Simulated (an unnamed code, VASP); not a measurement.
# SnS2 (1T-SnS2 3 layers, AA) in two plane-wave programs

Aim: how closely do two programs agree when they are given the same cell, functional and k mesh? The structure shown is the start of the unnamed-code relaxation below; VASP solves that cell, so the two are compared at the walk's first step.

Method: plane waves, with VASP 6.6.1 beside it; PBE with D3(BJ), in the unnamed code.

### 1. Set-up

The cell holds 9 atoms: 6 S and 3 Sn. Cell: a = 3.700 Å, b = 3.700 Å, c = 53.846 Å, α = 90.0°, β = 90.0°, γ = 120.0°. Vacuum lies along c.

### 2. The unnamed code: relaxation, PBE with D3(BJ)

The unnamed code runs on its PAW soft_1 files.

The two programs are compared at the cell with which this relaxation starts, whose forces are those of its first step.

The input, input.yaml:

```yaml
crystal:
  lattice:
    - [3.7, 0.0, 0.0]
    - [-1.85, 3.204293994, 0.0]
    - [0.0, 0.0, 53.84550053]
  atoms:
    - { symbol: S, position: [0.6666666667, 0.3333333333, 0.3937190627] }
    - { symbol: Sn, position: [0.0, 0.0, 0.4105743879] }
    - { symbol: S, position: [0.3333333333, 0.6666666667, 0.4274297131] }
    - { symbol: S, position: [0.6666666667, 0.3333333333, 0.4831446748] }
    - { symbol: Sn, position: [0.0, 0.0, 0.5] }
    - { symbol: S, position: [0.3333333333, 0.6666666667, 0.5168553252] }
    - { symbol: S, position: [0.6666666667, 0.3333333333, 0.5725702869] }
    - { symbol: Sn, position: [0.0, 0.0, 0.5894256121] }
    - { symbol: S, position: [0.3333333333, 0.6666666667, 0.6062809373] }
  periodic: [true, true, false]
kpoints:
  mp_grid: { grid: [12, 12, 1] }
hamiltonian:
  xc: pbe
  dispersion: d3bj
  pseudopotentials: { kind: paw, paw: { folder: soft_1 } }
scf:
  occupations: { method: fermi_dirac, width: 0.05 }
  convergence: { dr2_threshold: 1.0e-09 }
relax:
  f_tol: 0.004
  max_steps: 90
  cell: {}
output:
  write_potential: true
  write_density: true
  volumetric_format: npy
```

Command:

```console
> dft run input.yaml --threads 4 --pin off --max-ram 8192MiB --backend cpu --events-out ev --progress --plain --runs-dir out
```

Numbers of over 12 decimals in the logs are rounded to 6 here.

The log of the run:

```text
Warning: relax.cell: scf.convergence.dr2_threshold = 1e-9 eV is looser than the 1.95690676886e-10 eV advised for a relaxation that steers and ends on the stress (1e-10 eV for each atom of the cell: 9, times the square of relax.cell.stress_2d_tol = 0.05 N/m over 21.4 Å (the atoms' height at the walk's start and 5 Å past either face), 2.331e-2 GPa, over a crystal's default 0.05). What an SCF threshold leaves in a stress goes as its square root, and in the free energy as the threshold itself, and one threshold admits the most on a small cell: [figures from the program's tests cut] Set scf.convergence.dr2_threshold to 1.95690676886e-10 eV or tighter. [rest of the remark cut]
Engine: dft, aarch64-unknown-linux-gnu
Pseudopotentials: kind: paw
Pseudopotential: S, paw, valence charge 6, recommended cutoff 420 eV (normal), soft_1/S.paw
Pseudopotential: Sn, paw, valence charge 14, recommended cutoff 420 eV (normal), soft_1/Sn.paw
Functional definition: PBE
  parameter kappa = 0.804
  parameter beta = 0.066725
  exchange = pbe_x(kappa = kappa, mu = beta*pi^2/3)
  correlation = pbe_c(beta = beta)
Crystal: 9 atoms, lattice volume = 638.386 Å³
Basis set: ecut = 420 eV, 12527 PW (Γ), exchange–correlation on 50×50×720 points (8 copies of the dense FFT grid, shifted against one another)
Bands: 48, of which v1, the nominal top of the filled ones, is band 39 counted from 1 (38 counted from 0)
Symmetry: 12 space group operations
Space group: P-3m1 (ITA 164), of the structure as read, at distance tolerance 8.6e-5 Å
k-points: 19 of 144
Non-local potential: S, projectors of the file, l = 0: 2, l = 1: 2, l = 2: 1
Non-local potential: Sn, projectors of the file, l = 0: 2, l = 1: 2, l = 2: 2, l = 3: 1
PAW form: soft (Blöchl's): semilocal exchange-correlation on the pseudo side does not see the compensation charge
PAW one-centre angular grid: S, 110 points (default); XC on 64 Gauss nodes
PAW one-centre angular grid: Sn, 590 points (default); XC on 64 Gauss nodes
Initial density: superposition of atomic densities (neutral atoms: chi_scale 0, normalization atom)
Initial wavefunctions: pseudopotential atomic-orbital guess
Functional: x = pbe(κ = 0.804, μ = 0.219515), c = pbe(β = 0.066725)
SCF iter   1: F=—  HF=-23483.115306 eV  |F-HF|=—  |Δ(HF+E_count)|=         —  Δρ=2.96e-2  dr2=7.40e0  ethr=3.10e-3  ⟨swp⟩=23.4  Hψ=8669  notcnv=0  defer=10
preconditioner: auto → Resta (q_TF=auto, 1.922 Å⁻¹)  ε∞=1.6  [insulator: Δε(μ)=1.948 eV  Ē_g=16.262 eV  σ=0.050 eV  W_gap=1.00  n_scr=32 (ndim 8)  ℏωp=13.0 eV  f_vac=0.715  D(μ)=0.00/eV (n_scr^D=0)  ε∞_Penn≈1.6  vacuum switching on, ρ_ref=1.9e-2 e/Å³]
SCF iter   2: F=—  HF=-23480.712764 eV  |F-HF|=—  |Δ(HF+E_count)|=    2.40e0  Δρ=1.07e-2  dr2=4.40e-1  ethr=3.10e-3  ⟨swp⟩=4.8  Hψ=2565  notcnv=0  defer=50
SCF iter   3: F=—  HF=-23480.690134 eV  |F-HF|=—  |Δ(HF+E_count)|=   2.26e-2  Δρ=3.96e-3  dr2=5.74e-2  ethr=5.64e-4  ⟨swp⟩=4.3  Hψ=1947  notcnv=0  defer=50
SCF iter   4: F=—  HF=-23480.707206 eV  |F-HF|=—  |Δ(HF+E_count)|=   1.71e-2  Δρ=1.21e-3  dr2=7.77e-2  ethr=7.36e-5  ⟨swp⟩=5.1  Hψ=2493  notcnv=0  defer=50
SCF iter   5: F=—  HF=-23480.694657 eV  |F-HF|=—  |Δ(HF+E_count)|=   1.25e-2  Δρ=3.37e-4  dr2=6.01e-4  ethr=7.36e-5  ⟨swp⟩=4.1  Hψ=1701  notcnv=0  defer=50
SCF iter   6: F=—  HF=-23480.695112 eV  |F-HF|=—  |Δ(HF+E_count)|=   4.56e-4  Δρ=1.90e-4  dr2=3.18e-4  ethr=7.71e-7  ⟨swp⟩=4.4  Hψ=2851  notcnv=0  defer=49
SCF iter   7: F=—  HF=-23480.695048 eV  |F-HF|=—  |Δ(HF+E_count)|=   6.45e-5  Δρ=7.46e-5  dr2=4.35e-5  ethr=4.07e-7  ⟨swp⟩=2.9  Hψ=1962  notcnv=0  defer=49
SCF iter   8: F=—  HF=-23480.695136 eV  |F-HF|=—  |Δ(HF+E_count)|=   8.82e-5  Δρ=2.51e-5  dr2=6.75e-6  ethr=5.57e-8  ⟨swp⟩=3.2  Hψ=2074  notcnv=0  defer=49
SCF iter   9: F=—  HF=-23480.695173 eV  |F-HF|=—  |Δ(HF+E_count)|=   3.63e-5  Δρ=7.43e-6  dr2=6.64e-7  ethr=8.66e-9  ⟨swp⟩=3.7  Hψ=2418  notcnv=0  defer=49
SCF iter  10: F=—  HF=-23480.695172 eV  |F-HF|=—  |Δ(HF+E_count)|=   1.11e-7  Δρ=1.40e-6  dr2=2.02e-8  ethr=8.51e-10  ⟨swp⟩=3.3  Hψ=1981  notcnv=0  defer=49
[...]
preconditioner: auto → Resta (q_TF=auto, 1.927 Å⁻¹)  ε∞=1.7  [insulator: Δε(μ)=1.484 eV  Ē_g=15.509 eV  σ=0.050 eV  W_gap=1.00  n_scr=32 (ndim 8)  ℏωp=13.1 eV  f_vac=0.664  D(μ)=0.00/eV (n_scr^D=0)  ε∞_Penn≈1.7  vacuum switching on, ρ_ref=1.7e-2 e/Å³]
[...]
SCF iter   5: F=—  HF=-23491.186777 eV  |F-HF|=—  |Δ(HF+E_count)|=   1.27e-4  Δρ=6.91e-6  dr2=2.16e-7  ethr=4.39e-10  ⟨swp⟩=4.7  Hψ=2572  notcnv=0
SCF iter   6: F=—  HF=-23491.186777 eV  |F-HF|=—  |Δ(HF+E_count)|=   8.61e-9  Δρ=2.96e-6  dr2=5.54e-8  ethr=2.77e-10  ⟨swp⟩=2.8  Hψ=1780  notcnv=0
SCF iter   7: F=—  HF=-23491.186777 eV  |F-HF|=—  |Δ(HF+E_count)|=   1.59e-8  Δρ=9.12e-7  dr2=5.73e-9  ethr=7.11e-11  ⟨swp⟩=3.3  Hψ=2177  notcnv=0
SCF iter   8: F=-23491.186777 eV  HF=-23491.186777 eV  |F-HF|=4.00e-10  |Δ(HF+E_count)|=   1.31e-9  Δρ=1.43e-7  dr2=2.68e-10  ethr=1.28e-12  ⟨swp⟩=13.4  Hψ=7918  notcnv=0
SCF 12 converged in 8 iterations: F = -23491.186777 eV  dr2 = 2.68e-10
relax step  12: F+E_penalty+E_count = -23491.18677695 eV  Δ(F+E_penalty+E_count) = -2.442e-5 eV  max|allowed force component| = 5.189e-4 eV/Å  Δτ_max = 0.0072 Å  P = -0.001 N/m  Ω = 627.378 Å³  energy of the carried Pulay correction = +4.313e-4 eV  fix = [c, alpha, beta]  reactions: c -0.000 N/m  (8 SCF iters, accepted)
Initial wavefunctions: pseudopotential atomic-orbital guess (no wavefunctions were taken with the density)
iter 1 solved again at ethr=4.42e-7 eV; its pass at ethr=3.10e-3 eV (dr2=3.45e-4 eV) is discarded
SCF iter   1: F=—  HF=-23491.186381 eV  |F-HF|=—  |Δ(HF+E_count)|=         —  Δρ=6.45e-6  dr2=5.97e-8  ethr=4.42e-7  ⟨swp⟩=6.4  Hψ=11373  notcnv=0
eigensolver tolerance schedule: the retry pair's looser diagonalisation over-reported the residual by 5777.98 of it (diagonalisation noise at 4.69 of the residual, at the tolerance the schedule requests for it); recorded, not acted on — ethr = c·dr2/N_el stays at c = 1.0e-1
SCF iter   2: F=—  HF=-23491.186509 eV  |F-HF|=—  |Δ(HF+E_count)|=   1.28e-4  Δρ=3.53e-6  dr2=3.51e-8  ethr=7.65e-11  ⟨swp⟩=5.7  Hψ=3468  notcnv=0
SCF iter   3: F=—  HF=-23491.186509 eV  |F-HF|=—  |Δ(HF+E_count)|=   2.19e-8  Δρ=1.60e-6  dr2=1.74e-8  ethr=4.50e-11  ⟨swp⟩=3.2  Hψ=1998  notcnv=0
SCF iter   4: F=—  HF=-23491.186509 eV  |F-HF|=—  |Δ(HF+E_count)|=   8.18e-9  Δρ=8.40e-7  dr2=2.94e-8  ethr=2.23e-11  ⟨swp⟩=3.0  Hψ=1439  notcnv=0
SCF iter   5: F=-23491.186509 eV  HF=-23491.186509 eV  |F-HF|=1.13e-10  |Δ(HF+E_count)|=   2.57e-9  Δρ=3.45e-7  dr2=4.78e-10  ethr=1.28e-12  ⟨swp⟩=19.1  Hψ=9111  notcnv=0
SCF 13 converged in 5 iterations: F = -23491.186509 eV  dr2 = 4.78e-10
relax step  13: F+E_penalty+E_count = -23491.18650920 eV  Δ(F+E_penalty+E_count) = +2.678e-4 eV  max|allowed force component| = 5.189e-4 eV/Å  Δτ_max = 0.0000 Å  P = -0.014 N/m  Ω = 627.378 Å³  fix = [c, alpha, beta]  reactions: c -0.000 N/m  stress off target by 1.42e-2 N/m on what of the cell is left free  SCF on the basis re-selected at this cell (its energy is not comparable with the rows above)  (5 SCF iters)
basis re-selected at this cell: Δ(F+E_penalty+E_count) = +2.678e-4 eV, ΔP = -0.013 N/m vs the last step (what re-selecting the basis moved, of the pressure what is left beyond the Pulay correction that the steps carried, after the strain that the cell walked since its last selection, with what the two solves' SCF thresholds leave and, on support functions, any second-order correction that the steps lacked; it is no m [...]
SCF converged after 5 iterations
Free energy (F): -23491.186509 eV
Harris-Foulkes:  -23491.186509 eV  (|F-HF|=1.13e-10)
Internal energy: -23491.186509 eV  (E = F + TS)
E sigma→0 (E₀):  -23491.186509 eV
Entropy (-TS):   -0.000000 eV (-0.000 meV/atom)
Fermi energy:    -5.911697 eV
--- Per-component energies (eV) ---
  E_band       = -1378.572370
  E_kinetic    = 1136.923360
  E_local      = -375162.013642  (includes V_loc(G=0)·N_el)
  E_nonlocal   = 643.227543
  E_hartree    = 186887.512383
  E_xc         = -907.031561
  E_vxc        = -732.324196  (∫ρ·V_xc dr)
  E_paw        = -16767.307981  (= ΣΔE_a)
  E_vpaw       = -1039.408801  (= ΣTr[D̂ρ^β])
  E_aug_tail   = 0.000883  (compensation charges beyond the density's cutoff)
  E_ewald      = 180680.150450
  E_disp       = -2.647945  (pairwise vdW)
  E_smearing   = -0.000000  (= −TS)
  E_closure    = -0.000000  (closes the sum)
  Σ components = -23491.186509   (vs F -23491.186509, Δ=0.00e0)
--- Forces (eV/Å), atoms counted from 1 ---
  atom   1  S     -0.00000000    -0.00000000    -0.00024952
  atom   2  Sn    -0.00000000    -0.00000000     0.00021265
  atom   3  S      0.00000000     0.00000000    -0.00011661
  atom   4  S     -0.00000000    -0.00000000     0.00051885
  atom   5  Sn    -0.00000000     0.00000000     0.00000000
  atom   6  S      0.00000000     0.00000000    -0.00051885
  atom   7  S     -0.00000000    -0.00000000     0.00011661
  atom   8  Sn     0.00000000     0.00000000    -0.00021265
  atom   9  S      0.00000000     0.00000000     0.00024952
  max |Σ_I F_I| component: 3.70e-17 eV/Å
--- 2D stress c σ (N/m, compression-positive) ---
       -0.014225      -0.000000      -0.000000
       -0.000000      -0.014225      -0.000000
       -0.000000      -0.000000      -0.000000
  P = ½ c Tr σ = -0.0142 N/m
--- Band table (eV; the first three rows and the last of 19) ---
  k-point 0: bands = [... 35 lower, -6.8867, -6.8760, -6.8473, -6.8473, -4.6426, -4.1923, -3.7472, -2.9765, ... 5 higher]
  k-point 1: bands = [... 35 lower, -6.9023, -6.8187, -6.7801, -6.7702, -4.2370, -3.9592, -3.6944, -2.5868, ... 5 higher]
  k-point 2: bands = [... 35 lower, -6.9084, -6.8009, -6.7556, -6.7285, -3.9843, -3.8432, -3.7072, -2.1682, ... 5 higher]
  k-point 18: bands = [... 35 lower, -7.4382, -7.4382, -7.0451, -7.0451, -4.5432, -4.1478, -3.7582, -1.1201, ... 5 higher]
  the weakly bound empty levels are not read free of the cell's end (no_gap_told)
--- Relaxed structure (12 steps of the walk, 12 accepted, 1 SCFs on fresh bases) ---
  F+E_penalty+E_count = -23491.18650920 eV   max|allowed force component| = 5.189e-4 eV/Å   (the final SCF, on the basis selected at the relaxed cell)
  cell:  # Å, volume = 627.3778 Å³
    - [3.667960, 0, 0]
    - [-1.833980, 3.176546, 0]
    - [0, 0, 53.84550053]
  atoms:
    - { symbol: S, position: [0.666667, 0.333333, 0.364500] }
    - { symbol: Sn, position: [-1.9974651783727966e-17, 0, 0.392030] }
    - { symbol: S, position: [0.333333, 0.666667, 0.419515] }
    - { symbol: S, position: [0.666667, 0.333333, 0.472531] }
    - { symbol: Sn, position: [0, 0, 0.500000] }
    - { symbol: S, position: [0.333333, 0.666667, 0.527469] }
    - { symbol: S, position: [0.666667, 0.333333, 0.580485] }
    - { symbol: Sn, position: [1.9974651783727963e-17, 0, 0.607970] }
    - { symbol: S, position: [0.333333, 0.666667, 0.635500] }
```

Wall time 2.7 min (4 threads of Arm Neoverse V1, shared host); peak memory 1.3 GiB.

The column dr2 measures how far the density is from self-consistency, as an energy; F and HF (Harris–Foulkes) agree once it is small.

[end of part 1 of 2]

[Lines on the potential files, build, host, timing and source positions are cut from VASP's logs without a mark.]

[Logs are printed without paths, hosts, clocks, repeated set-up lines and the standing remarks that a program may print on its own settings, such as how far it seeks lower states.]

[Hosts, paths, dates, database ids (printed as entryN), source tags and the programs' standing remarks are cut or masked in the printed files.]

[VASP runs that did not converge can be left out without a line of their own.]
